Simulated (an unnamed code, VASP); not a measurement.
# Cross-check of Mo2C between VASP and the unnamed code, part 2 of 2

Aim: how closely do two programs agree when they are given the same cell, functional and k mesh? The cell is taken from a series of runs on this material, whose earlier steps may have relaxed, scaled, displaced or heated it; both programs get it as it stands.

VASP 6.6.1 and the unnamed code.

So far: Set-up; VASP: zone-centre phonons, PBEsol.

### 3. The unnamed code: zone-centre phonons, PBEsol

Level of this step: the unnamed code beside VASP: Kohn-Sham DFT, plane waves, PBEsol (unnamed code).

The unnamed code runs on its PAW soft_1 files.

The same cell, functional, mesh and smearing now go to the unnamed code, which takes its cutoff from its data sets.

input.yaml reads:

```yaml
crystal:
  lattice:
    - [3.0782948842, 0.0, 0.0]
    - [-1.5391474421, 2.5633476634, 0.0]
    - [0.0, 0.0, 28.6]
  atoms:
    - { symbol: C, position: [0.0, 0.0, 0.3496503497] }
    - { symbol: Mo, position: [0.3327292222, 0.6654584444, 0.3888681453] }
    - { symbol: Mo, position: [0.6672707778, 0.3345415556, 0.3104325541] }
  periodic: [true, true, false]
kpoints:
  mp_grid: { grid: [18, 18, 1] }
hamiltonian:
  xc: pbesol
  pseudopotentials: { kind: paw, paw: { folder: soft_1 }, xc_functional: pbe }
scf:
  occupations: { method: methfessel_paxton, width: 0.2 }
output:
  eigenvalues: true
phonons:
  method: dfpt
```

The run is started by

```
$ dft run input.yaml --threads 4 --pin off --max-ram 16384MiB --backend cpu --events-out ev --progress --plain --runs-dir out
```

Numbers of over 12 decimals in the logs are rounded to 6 here.

The log of the run:

```text
Warning: crystal.symmetry: narrowed to the stabiliser of the run's FFT grids — unitary ops 4 → 2. A phonons.method: dfpt run fills in the rows of the dynamical matrix that it does not solve by its symmetry operations, which is exact only for operations that map its FFT grids onto themselves: filled in by any other, the frequencies could depend on the order in which like atoms are typed, or, by more than the grids' own error, on where the crystal sits among the grids' points. Excluded: 2 operations. The run can therefore solve more perturbations, solve them on more k-points, or both, and cost more. [rest of the remark cut]
Engine: dft, aarch64-unknown-linux-gnu
Pseudopotentials: kind: paw
Pseudopotential: C, paw, valence charge 4, recommended cutoff 420 eV (normal), soft_1/C.paw
Pseudopotential: Mo, paw, valence charge 14, recommended cutoff 420 eV (normal), soft_1/Mo.paw
Functional definition: PBEsol
  exchange = pbesol_x
  correlation = pbesol_c
Crystal: 3 atoms, lattice volume = 225.675 Å³
Basis set: ecut = 420 eV, 4323 PW (Γ), exchange–correlation on 48×48×384 points (8 copies of the dense FFT grid, shifted against one another)
Bands: 20, of which v1, the nominal top of the filled ones, is band 16 counted from 1 (15 counted from 0)
Symmetry: 4 space group operations
k-points: 91 of 324 (irreducible under 2 space group operations, time reversal used)
Non-local potential: C, projectors of the file, l = 0: 2, l = 1: 2, l = 2: 1
Non-local potential: Mo, projectors of the file, l = 0: 3, l = 1: 2, l = 2: 2, l = 3: 1
PAW form: soft (Blöchl's): semilocal exchange-correlation on the pseudo side does not see the compensation charge
PAW frozen core: C, regenerated for the run's functional, and the local potential with it (the file was generated under x = pbe(κ = 0.804, μ = 0.219515), c = pbe(β = 0.066725))
PAW frozen core: Mo, regenerated for the run's functional, and the local potential with it (the file was generated under x = pbe(κ = 0.804, μ = 0.219515), c = pbe(β = 0.066725))
PAW one-centre angular grid: C, 110 points (default); XC on 64 Gauss nodes
PAW one-centre angular grid: Mo, 590 points (default); XC on 64 Gauss nodes
Initial density: superposition of atomic densities (neutral atoms: chi_scale 0, normalization atom)
Initial wavefunctions: pseudopotential atomic-orbital guess
Functional: x = pbesol(κ = 0.804, μ = 0.123457), c = pbesol(β = 0.046)
SCF iter   1: F=—  HF=-10044.295089 eV  |F-HF|=—  |Δ(HF+E_count)|=         —  Δρ=7.04e-2  dr2=2.24e1  ethr=3.10e-3  ⟨swp⟩=11.8  Hψ=33120  notcnv=0
automatic band count: the SCF goes on with 24 bands, as 20 were too few: they end inside the smearing window of the response
preconditioner: auto → LDOS  [metal: Δε(μ)=0.008 eV  Ē_g=9.173 eV  σ=0.200 eV  W_gap=0.03  n_scr=16 (ndim 8)  ℏωp=9.9 eV  f_vac=0.751  D(μ)=3.75/eV (n_scr^D=14)  β→1.0]
SCF iter   2: F=—  HF=-10039.504496 eV  |F-HF|=—  |Δ(HF+E_count)|=    4.79e0  S|Δr|=    0.00e0  Δρ=2.85e-2  dr2=1.80e0  ethr=3.10e-3  ⟨swp⟩=5.2  Hψ=7515  notcnv=0  defer=199
SCF iter   3: F=—  HF=-10039.165352 eV  |F-HF|=—  |Δ(HF+E_count)|=   3.39e-1  S|Δr|=    0.00e0  Δρ=8.84e-3  dr2=3.07e-1  ethr=3.10e-3  ⟨swp⟩=4.2  Hψ=6464  notcnv=0  defer=188
SCF iter   4: F=—  HF=-10039.079535 eV  |F-HF|=—  |Δ(HF+E_count)|=   8.58e-2  S|Δr|=    0.00e0  Δρ=2.09e-3  dr2=1.09e-2  ethr=9.61e-4  ⟨swp⟩=3.7  Hψ=5442  notcnv=0  defer=188
SCF iter   5: F=—  HF=-10039.078912 eV  |F-HF|=—  |Δ(HF+E_count)|=   6.23e-4  S|Δr|=    0.00e0  Δρ=4.32e-4  dr2=7.77e-4  ethr=3.42e-5  ⟨swp⟩=3.8  Hψ=4672  notcnv=0  defer=188
SCF iter   6: F=—  HF=-10039.079047 eV  |F-HF|=—  |Δ(HF+E_count)|=   1.35e-4  S|Δr|=    0.00e0  Δρ=1.14e-4  dr2=7.37e-5  ethr=2.43e-6  ⟨swp⟩=3.4  Hψ=3578  notcnv=0  defer=188
SCF iter   7: F=—  HF=-10039.079060 eV  |F-HF|=—  |Δ(HF+E_count)|=   1.35e-5  S|Δr|=    0.00e0  Δρ=3.77e-5  dr2=8.81e-6  ethr=2.30e-7  ⟨swp⟩=3.3  Hψ=3613  notcnv=0  defer=188
SCF iter   8: F=—  HF=-10039.079062 eV  |F-HF|=—  |Δ(HF+E_count)|=   1.30e-6  S|Δr|=    0.00e0  Δρ=1.40e-5  dr2=7.63e-7  ethr=2.75e-8  ⟨swp⟩=3.7  Hψ=4089  notcnv=0  defer=188
SCF iter   9: F=—  HF=-10039.079198 eV  |F-HF|=—  |Δ(HF+E_count)|=   1.37e-4  S|Δr|=    0.00e0  Δρ=3.70e-6  dr2=3.31e-8  ethr=2.39e-9  ⟨swp⟩=4.0  Hψ=4791  notcnv=0  defer=188
SCF iter  10: F=—  HF=-10039.079198 eV  |F-HF|=—  |Δ(HF+E_count)|=   4.89e-8  S|Δr|=    0.00e0  Δρ=8.39e-7  dr2=1.51e-9  ethr=1.03e-10  ⟨swp⟩=4.1  Hψ=5009  notcnv=0  defer=188
SCF iter  11: F=—  HF=-10039.079198 eV  |F-HF|=—  |Δ(HF+E_count)|=   6.22e-9  S|Δr|=    0.00e0  Δρ=2.66e-7  dr2=1.67e-10  ethr=4.71e-12  ⟨swp⟩=3.7  Hψ=4785  notcnv=0  defer=188
SCF iter  12: F=—  HF=-10039.079198 eV  |F-HF|=—  |Δ(HF+E_count)|=   1.61e-9  S|Δr|=    0.00e0  Δρ=6.78e-8  dr2=1.94e-11  ethr=1.00e-12  ⟨swp⟩=3.9  Hψ=4240  notcnv=0  defer=188
SCF iter  13: F=-10039.079198 eV  HF=-10039.079198 eV  |F-HF|=1.64e-11  |Δ(HF+E_count)|=  2.47e-10  S|Δr|=    0.00e0  Δρ=1.60e-8  dr2=3.76e-13  ethr=1.00e-12  ⟨swp⟩=25.0  Hψ=21336  notcnv=0
SCF 1 converged in 13 iterations: F = -10039.079198 eV  dr2 = 3.76e-13
  greatest PAW one-centre occupation: 0.999 electrons in one spin orbital (limit 2), on the Mo atom at site 2 (counted from 0), in its partial waves of l = 0
DFPT response loops at Γ: preconditioner auto → none (partly filled bands, converged f_vac=0.755); β = 0.50; Broyden in place of MSR1
SCF converged after 13 iterations
Stability not checked: this state was not tested for a lower state beside it, because cold or Methfessel-Paxton smearing, or corrected tetrahedra, fill the levels in a way that the test cannot read (fill_not_monotonic; see scf.lower_state_search)
Free energy (F): -10039.079198 eV
Harris-Foulkes:  -10039.079198 eV  (|F-HF|=1.64e-11)
Internal energy: -10039.076669 eV  (E = F + TS)
E sigma→0 (E₀):  -10039.078566 eV
Entropy (-TS):   -0.002530 eV (-0.843 meV/atom)
Fermi energy:    -4.848879 eV
--- Per-component energies (eV) ---
  E_band       = -897.347351
  E_kinetic    = 929.885695
  E_local      = -70231.237378  (includes V_loc(G=0)·N_el)
  E_nonlocal   = 325.386091
  E_hartree    = 34450.798740
  E_xc         = -395.182798
  E_vxc        = -493.631210  (∫ρ·V_xc dr)
  E_paw        = -6404.713839  (= ΣΔE_a)
  E_vpaw       = -329.348137  (= ΣTr[D̂ρ^β])
  E_aug_tail   = 0.000120  (compensation charges beyond the density's cutoff)
  E_ewald      = 31285.546999
  E_core_change = 0.439700  (= ΣΔE_core)
  E_smearing   = -0.002530  (= −TS)
  E_closure    = -0.000000  (closes the sum)
  Σ components = -10039.079198   (vs F -10039.079198, Δ=0.00e0)
--- Band table (eV; the first three rows and the last of 91) ---
  k-point 0: bands = [... 12 lower, -6.7184, -6.5638, -6.1972, -5.6389, -5.5984, -4.8715, -4.6768, -3.6072, ... 4 higher]
  k-point 1: bands = [... 12 lower, -6.6514, -6.5560, -6.4134, -5.6136, -5.5248, -4.9089, -4.7540, -3.5389, ... 4 higher]
  k-point 2: bands = [... 12 lower, -6.8189, -6.5359, -6.4586, -5.8551, -5.3561, -4.9519, -4.7022, -3.3903, ... 4 higher]
  k-point 90: bands = [... 12 lower, -7.6601, -6.8972, -6.2217, -5.0601, -4.1802, -3.2850, -2.7984, -2.5130, ... 4 higher]
  ° read free of the cell's end (the report's vacuum.weakly_bound_levels)
--- Phonons (Γ-DFPT): 9 representative perturbations + reference, on 91 of 324 k-points (Σ response iterations 47) ---
  ASR residual: 2.318e-5 → 0.000e0 eV/Å²; symmetrization residual: 4.751e-6 eV/Å²
  The last average, over the group as it would stand without the narrowing to the FFT grids, took up to 5.622e-7 eV/Å² of the zone centre's force constants
  ASR residual per site (eV/Å²): 1.12e-5 2.24e-5 2.32e-5
  Γ frequencies (cm⁻¹): 0.00 0.00 0.00 151.31 183.41 248.76 604.11 620.15 695.10
  non-analytic LO–TO correction: not included (Born effective charges unavailable; polar crystals: no LO–TO splitting at Γ)
```

Run time: 1.9 min. Hardware: 4 threads of Arm Neoverse V2, shared host; peak memory 1.6 GiB.

The column dr2 measures how far the density is from self-consistency, as an energy; F and HF (Harris–Foulkes) agree once it is small.

### 4. Comparison

Known differences besides the potentials themselves: the unnamed code cuts the interaction across the vacuum, VASP repeats the sheet without a dipole correction; the cutoff is 420 eV in the unnamed code and 600 eV in VASP; the unnamed code makes its cores anew for this functional, VASP keeps those of its PBE data sets. Total energies have different zeros and are not compared.

Both answers:

```
             quantity  unnamed  VASP  difference
optical mode 1 (cm⁻¹)   151.3  151.8     -0.33 %
optical mode 2 (cm⁻¹)   183.4  184.1     -0.36 %
optical mode 3 (cm⁻¹)   248.8  249.8     -0.41 %
optical mode 4 (cm⁻¹)   604.1  604.5     -0.06 %
optical mode 5 (cm⁻¹)   620.1  620.6     -0.08 %
optical mode 6 (cm⁻¹)   695.1  696.0     -0.13 %
```

Modes are paired by rising frequency, not by their patterns, so a pair may set unlike modes beside each other; they are those without the splitting of longitudinal modes. Where the cell holds vacuum, a pressure given here is an average over it and none of the material.

### 5. Results

| Quantity | Value |
| --- | --- |
| r.m.s. difference of the optical zone-centre modes, each program's sorted by frequency (zone-centre phonons, PBEsol) | 0.70 cm⁻¹ |

**Reading.** The r.m.s. difference of the optical zone-centre modes, each program's sorted by frequency is 0.70 cm⁻¹ (zone-centre phonons, PBEsol). Such differences can come from data sets, numerical settings and the points named under the comparisons, not from the functional's error against experiment.

[Lines on the potential files, build, host, timing and source positions are cut from VASP's logs without a mark.]

[Logs are printed without paths, hosts, clocks, repeated set-up lines and the standing remarks that a program may print on its own settings, such as how far it seeks lower states.]

[Hosts, paths, dates, database ids (printed as entryN), source tags and the programs' standing remarks are cut or masked in the printed files.]

[VASP runs that did not converge can be left out without a line of their own.]
